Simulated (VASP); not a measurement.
All values below come from PBEsol GGA with spin-orbit coupling, VASP's PBE PAW potentials (set 64) (plane waves; VASP 6.6.1).

Input for VASP

POSCAR:
```
Te2Au
1
    3.6220850000    -2.1045500000     0.0000000000
    3.6220850000     2.1045500000     0.0000000000
   -0.0107710000     0.0000000000     5.1944890000
Te Au
2 1
Direct
  0.3186700000   0.3186700000   0.2891200000
  0.6813300000   0.6813300000   0.7108800000
  0.0000000000   0.0000000000   0.0000000000
```

### KPOINTS
```
Automatic mesh
0
Gamma
7 7 5
0 0 0
```

### INCAR
```
LWAVE  =  F
EDIFF  =  1E-6
SYSTEM  =  Te2Au
LSORBIT  =  T
ALGO  =  Normal
NELM  =  100
LCHARG  =  F
GGA_COMPAT  =  F
ENCUT  =  300   # plane-wave cut-off (eV)
MAGMOM  =  9*0.0
PREC  =  Accurate
LREAL  =  F
ISIF  =  2
LNONCOLLINEAR  =  T
LORBIT  =  11   # lm-projected
ISMEAR  =  0
LASPH  =  T   # aspherical one-centre terms
SIGMA  =  0.1   # width (eV)
GGA  =  PS   # PBEsol
LMAXMIX  =  6
```

POTCAR, in this order: Te Au (PBE.64 set). Program: vasp_ncl.

What VASP printed:

**OSZICAR**
```
       N       E                     dE             d eps       ncg     rms          rms(c)
DAV:   1     0.877671550276E+02    0.87767E+02   -0.69489E+03  4360   0.833E+02
DAV:   2    -0.769331890417E+01   -0.95460E+02   -0.91415E+02  5460   0.186E+02
DAV:   3    -0.123767592424E+02   -0.46834E+01   -0.45862E+01  5104   0.417E+01
DAV:   4    -0.124573609100E+02   -0.80602E-01   -0.80532E-01  5246   0.616E+00
DAV:   5    -0.124584949754E+02   -0.11341E-02   -0.11340E-02  4930   0.698E-01    0.142E+01
DAV:   6    -0.118508301068E+02    0.60766E+00   -0.41390E+00  4416   0.239E+01    0.112E+01
DAV:   7    -0.117917124911E+02    0.59118E-01   -0.44139E-01  4422   0.741E+00    0.504E+00
DAV:   8    -0.117851480623E+02    0.65644E-02   -0.73833E-02  4518   0.221E+00    0.221E+00
DAV:   9    -0.117808488686E+02    0.42992E-02   -0.14371E-02  4656   0.132E+00    0.801E-01
DAV:  10    -0.117803154256E+02    0.53344E-03   -0.26434E-03  4674   0.500E-01    0.294E-01
DAV:  11    -0.117802848686E+02    0.30557E-04   -0.39439E-04  4650   0.128E-01    0.691E-02
DAV:  12    -0.117802787726E+02    0.60960E-05   -0.42133E-05  4764   0.618E-02    0.369E-02
DAV:  13    -0.117802782647E+02    0.50794E-06   -0.96177E-06  4638   0.274E-02
   1 F= -.11780278E+02 E0= -.11778257E+02  d E =-.404215E-02  mag=     0.0000     0.0000     0.0000
```

### OUTCAR
```
------------------------ aborting loop because EDIFF is reached ----------------------------------------
  FORCE on cell =-STRESS in cart. coord.  units (eV):
  Direction    XX          YY          ZZ          XY          YZ          ZX
  --------------------------------------------------------------------------------------
  Total       -1.2393832     -1.4975002     -1.3702203      0.0000000      0.0000000     -0.0648132
  in kB      -25.0741061    -30.2961025    -27.7210884      0.0000000      0.0000000     -1.3112441
  external PRESSURE =     -27.6970990 kB  Pullay stress =       0.0000000 kB
  volume of cell :       79.19
      direct lattice vectors                 reciprocal lattice vectors
     3.622085000 -2.104550000  0.000000000     0.138042039 -0.237580480  0.000286236
     3.622085000  2.104550000  0.000000000     0.138042039  0.237580480  0.000286236
    -0.010771000  0.000000000  5.194489000     0.000000000  0.000000000  0.192511718
 POSITION                                       TOTAL-FORCE (eV/Angst)
 -----------------------------------------------------------------------------------
      2.30539      0.00000      1.50183         0.070288      0.000000     -0.104851
      4.92801      0.00000      3.69266        -0.070288      0.000000      0.104851
      0.00000      0.00000      0.00000         0.000000      0.000000      0.000000
 -----------------------------------------------------------------------------------
    total drift:                               -0.000000      0.000000     -0.000000
  FREE ENERGIE OF THE ION-ELECTRON SYSTEM (eV)
  ---------------------------------------------------
  free  energy   TOTEN  =       -11.7802782647 eV

  energy  without entropy=      -11.7762361130  energy(sigma->0) =      -11.77825719

 total charge

# of ion       s       p       d       tot
------------------------------------------
    1        1.418   1.798   0.055   3.271
    2        1.418   1.798   0.055   3.271
    3        0.607   0.392   8.654   9.652
--------------------------------------------------
tot          3.443   3.987   8.765  16.194

 magnetization (x)

# of ion       s       p       d       tot
------------------------------------------
    1        0.000   0.000   0.000   0.000
    2        0.000   0.000   0.000   0.000
    3        0.000   0.000   0.000   0.000
--------------------------------------------------
tot          0.000   0.000   0.000   0.000

 magnetization (y)

# of ion       s       p       d       tot
------------------------------------------
    1       -0.000  -0.000  -0.000  -0.000
    2       -0.000  -0.000  -0.000  -0.000
    3       -0.000  -0.000   0.000   0.000
--------------------------------------------------
tot         -0.000  -0.000   0.000  -0.000

 magnetization (z)

# of ion       s       p       d       tot
------------------------------------------
    1        0.000   0.000   0.000   0.000
    2        0.000   0.000   0.000   0.000
    3        0.000   0.000   0.000   0.000
--------------------------------------------------
tot          0.000   0.000   0.000   0.000

 Ion:    1  E_soc:     -0.2239067

 Ion:    2  E_soc:     -0.2239067

 Ion:    3  E_soc:     -0.5760959
```
(Selected blocks of OUTCAR.)

At this cut-off the stress carries a Pulay error, which pulls relaxed volumes low.

The structure comes from a computed database's Te2Au entry; how it stands against other phases isn't given here. The cell was not relaxed at this level. The run is one of a series of settings (GGA_COMPAT = .FALSE., LNONCOLLINEAR = .TRUE., LSORBIT = .TRUE., MAGMOM = 0.0 0.0 0.0 0.0 0.0 0.0 0.0 0.0 0.0, program vasp_ncl against the base run), some of them coarse on purpose.
